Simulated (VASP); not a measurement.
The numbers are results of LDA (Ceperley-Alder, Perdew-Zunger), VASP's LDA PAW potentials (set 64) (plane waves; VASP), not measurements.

VASP input:

**POSCAR**
```
Sn
1.0
  6.1864340510   0.0000000000   0.0000000000
  0.0000000000   4.4766606591   0.0000000000
  0.0000000000   0.0000000000   4.7258768195
Sn
4
Cart
  0.0000000000   0.0000000000   0.0000000000
  1.5466085127   0.0000000000   2.3629384097
  3.0932170255   2.2383303296   2.3629384097
  4.6398255383   2.2383303296   4.7258768195
```

**KPOINTS**
```
Automatic
0
G
  4 5 5
0 0 0
```

INCAR:
```
ALGO = Normal
EDIFF = 1E-6
EDIFFG = -0.01
ENCUT = 500
IBRION = 2
ISIF = 3
ISMEAR = 0
LASPH = .True.
LATTICE_CONSTRAINTS = .FALSE. .FALSE. .TRUE.
LCHARG = .False.
LMAXMIX = 4
LREAL = .False.
LWAVE = .False.
NELM = 100
NSW = 30
PREC = Accurate
SIGMA = 0.05
SYSTEM = Sn
```

POTCAR, in this order: Sn_d (LDA.64 set). Program: vasp_std.

What VASP printed:

OUTCAR:
```
 ion  position               nearest neighbor table
   1  0.000  0.000  0.000-   4 2.72   4 2.72   2 2.82   2 2.82
   2  0.250  0.000  0.500-   3 2.72   3 2.72   1 2.82   1 2.82
   3  0.500  0.500  0.500-   2 2.72   2 2.72   4 2.82   4 2.82
   4  0.750  0.500  0.000-   1 2.72   1 2.72   3 2.82   3 2.82
  LATTYP: Found a simple orthorhombic cell.
 ALAT       =     4.4766606591
 B/A-ratio  =     1.0556701031
 C/A-ratio  =     1.3819305331
 Subroutine PRICEL returns following result:
  LATTYP: Found a body centered orthorhombic cell.
 ALAT       =     4.4766606591
 B/A-ratio  =     1.0556701031
 C/A-ratio  =     1.3819305331
 Subroutine GETGRP returns: Found  8 space group operations
The static configuration has the point symmetry C_2v.
 The point group associated with its full space group is D_2h.
The dynamic configuration has the point symmetry C_2v.
 Subroutine INISYM returns: Found  8 space group operations
 Subroutine IBZKPT returns following result:
 Found     27 irreducible k-points:

 Following reciprocal coordinates:
            Coordinates               Weight
  0.000000  0.000000  0.000000      1.000000
...
```

File OSZICAR:
```
       N       E                     dE             d eps       ncg     rms          rms(c)
DAV:   1     0.549524811860E+03    0.54952E+03   -0.28303E+04  1798   0.248E+03
DAV:   2     0.562447667443E+02   -0.49328E+03   -0.48913E+03  1782   0.593E+02
DAV:   3    -0.148431250634E+02   -0.71088E+02   -0.70439E+02  2064   0.207E+02
DAV:   4    -0.179156595778E+02   -0.30725E+01   -0.30674E+01  2002   0.496E+01
DAV:   5    -0.180169599022E+02   -0.10130E+00   -0.10129E+00  2747   0.870E+00    0.497E+00
DAV:   6    -0.178217247503E+02    0.19524E+00   -0.10096E-01  2163   0.291E+00    0.285E+00
DAV:   7    -0.177247697498E+02    0.96955E-01   -0.18406E-01  1909   0.296E+00    0.222E-01
DAV:   8    -0.177264256077E+02   -0.16559E-02   -0.16181E-02  2190   0.122E+00    0.998E-02
DAV:   9    -0.177266069065E+02   -0.18130E-03   -0.73718E-04  2590   0.157E-01    0.379E-02
DAV:  10    -0.177266005796E+02    0.63269E-05   -0.50404E-05  2200   0.604E-02    0.975E-03
DAV:  11    -0.177266016369E+02   -0.10574E-05   -0.49736E-06  1650   0.149E-02    0.229E-03
DAV:  12    -0.177266015239E+02    0.11309E-06   -0.98174E-07  1188   0.646E-03
   1 F= -.17726602E+02 E0= -.17726515E+02  d E =-.177266E+02
       N       E                     dE             d eps       ncg     rms          rms(c)
DAV:   1    -0.179424225298E+02   -0.21582E+00   -0.19803E+01  2583   0.313E+01    0.257E+00
DAV:   2    -0.178110534760E+02    0.13137E+00   -0.70585E-01  2139   0.101E+01    0.127E+00
DAV:   3    -0.177556442290E+02    0.55409E-01   -0.18980E-01  2269   0.518E+00    0.305E-01
DAV:   4    -0.177561705262E+02   -0.52630E-03   -0.35482E-02  1842   0.197E+00    0.151E-01
DAV:   5    -0.177560266734E+02    0.14385E-03   -0.19477E-03  2589   0.349E-01    0.871E-02
DAV:   6    -0.177560226594E+02    0.40140E-05   -0.21640E-04  1885   0.151E-01    0.178E-02
DAV:   7    -0.177560187366E+02    0.39228E-05   -0.17067E-05  2151   0.488E-02    0.455E-03
DAV:   8    -0.177560184395E+02    0.29714E-06   -0.33319E-06  1615   0.142E-02
   2 F= -.17756018E+02 E0= -.17755504E+02  d E =-.294169E-01
       N       E                     dE             d eps       ncg     rms          rms(c)
DAV:   1    -0.177667991802E+02   -0.10780E-01   -0.89218E-01  2695   0.733E+00    0.533E-01
DAV:   2    -0.177607345168E+02    0.60647E-02   -0.27124E-02  2010   0.220E+00    0.266E-01
DAV:   3    -0.177582826657E+02    0.24519E-02   -0.87197E-03  2279   0.112E+00    0.606E-02
DAV:   4    -0.177583206370E+02   -0.37971E-04   -0.16822E-03  1835   0.447E-01    0.318E-02
DAV:   5    -0.177583107405E+02    0.98965E-05   -0.88156E-05  2828   0.828E-02    0.182E-02
DAV:   6    -0.177583103931E+02    0.34743E-06   -0.10989E-05  1955   0.372E-02    0.292E-03
DAV:   7    -0.177583101276E+02    0.26551E-06   -0.52116E-07   939   0.114E-02
   3 F= -.17758310E+02 E0= -.17757825E+02  d E =-.317086E-01
       N       E                     dE             d eps       ncg     rms          rms(c)
DAV:   1    -0.178018993275E+02   -0.43589E-01   -0.19412E+00  2675   0.128E+01    0.106E+00
DAV:   2    -0.177733066623E+02    0.28593E-01   -0.77900E-02  2196   0.389E+00    0.526E-01
DAV:   3    -0.177640031110E+02    0.93036E-02   -0.33983E-02  2322   0.220E+00    0.114E-01
DAV:   4    -0.177640523555E+02   -0.49245E-04   -0.65591E-03  1877   0.913E-01    0.461E-02
DAV:   5    -0.177640316590E+02    0.20697E-04   -0.33070E-04  2327   0.183E-01    0.288E-02
DAV:   6    -0.177640286946E+02    0.29644E-05   -0.43958E-05  2096   0.689E-02    0.104E-02
DAV:   7    -0.177640270158E+02    0.16788E-05   -0.58852E-06  1875   0.325E-02    0.331E-03
DAV:   8    -0.177640268181E+02    0.19769E-06   -0.14335E-06   935   0.109E-02
   4 F= -.17764027E+02 E0= -.17763555E+02  d E =-.571669E-02
       N       E                     dE             d eps       ncg     rms          rms(c)
DAV:   1    -0.178050874261E+02   -0.41060E-01   -0.19989E+00  2682   0.130E+01    0.107E+00
DAV:   2    -0.177755541625E+02    0.29533E-01   -0.79335E-02  2204   0.392E+00    0.533E-01
DAV:   3    -0.177659418133E+02    0.96123E-02   -0.35259E-02  2323   0.223E+00    0.114E-01
DAV:   4    -0.177660077462E+02   -0.65933E-04   -0.68560E-03  1864   0.935E-01    0.468E-02
DAV:   5    -0.177659853530E+02    0.22393E-04   -0.34381E-04  2379   0.186E-01    0.289E-02
DAV:   6    -0.177659820286E+02    0.33244E-05   -0.46451E-05  2099   0.732E-02    0.106E-02
DAV:   7    -0.177659801781E+02    0.18505E-05   -0.61524E-06  1858   0.337E-02    0.351E-03
DAV:   8    -0.177659799362E+02    0.24194E-06   -0.14740E-06   948   0.109E-02
   5 F= -.17765980E+02 E0= -.17765493E+02  d E =-.766981E-02
```

**OUTCAR**
```
------------------------ aborting loop because EDIFF is reached ----------------------------------------
  FORCE on cell =-STRESS in cart. coord.  units (eV):
  Direction    XX          YY          ZZ          XY          YZ          ZX
  --------------------------------------------------------------------------------------
  Total        1.8700592      2.4502534      0.0127209      0.0000000      0.0000000      0.0000000
  in kB       22.8756257     29.9728903      0.1556087      0.0000000      0.0000000      0.0000000
  external PRESSURE =      17.6680416 kB  Pullay stress =       0.0000000 kB
  volume of cell :      130.98
      direct lattice vectors                 reciprocal lattice vectors
     6.186434051  0.000000000  0.000000000     0.161644009  0.000000000  0.000000000
     0.000000000  4.476660659  0.000000000     0.000000000  0.223380791  0.000000000
     0.000000000  0.000000000  4.729316723     0.000000000  0.000000000  0.211447035
 POSITION                                       TOTAL-FORCE (eV/Angst)
 -----------------------------------------------------------------------------------
      0.03559      0.00000      0.00000        -0.003513     -0.000000      0.000000
      1.51102      0.00000      2.36466         0.003513      0.000000      0.000000
      3.12880      2.23833      2.36466        -0.003513     -0.000000      0.000000
      4.60424      2.23833      0.00000         0.003513     -0.000000      0.000000
 -----------------------------------------------------------------------------------
    total drift:                                0.000000      0.000000      0.000000
  FREE ENERGIE OF THE ION-ELECTRON SYSTEM (eV)
  ---------------------------------------------------
  free  energy   TOTEN  =       -17.7659799362 eV

  energy  without entropy=      -17.7650060693  energy(sigma->0) =      -17.76549300

 reached required accuracy - stopping structural energy minimisation
```
(Selected blocks of OUTCAR.)

File CONTCAR:
```
Sn
   1.00000000000000
     6.1864340510000000    0.0000000000000000    0.0000000000000000
     0.0000000000000000    4.4766606591000002    0.0000000000000000
     0.0000000000000000    0.0000000000000000    4.7293167227013644
  Sn
     4
Direct
     0.0057521926098550    0.0000000000000000    0.0000000000000000
     0.2442478073901450    0.0000000000000000    0.5000000000000000
     0.5057521926098549    0.5000000000000000    0.5000000000000000
     0.7442478073901451    0.5000000000000000    0.0000000000000000
```

The compound is Sn in the diamond structure, grey tin, stable below 13 °C. This cell is a (110) film, compressed in the plane and held at 6.186 Å and 4.477 Å. These lengths aren't in the cubic ratio of √2, so the compression is uneven, stronger along the longer axis. The 4 × 5 × 5 k-mesh is coarse for a semimetal, so the relaxed height and the stresses are rough. Symmetry was kept, so distortions that lower it aren't found.
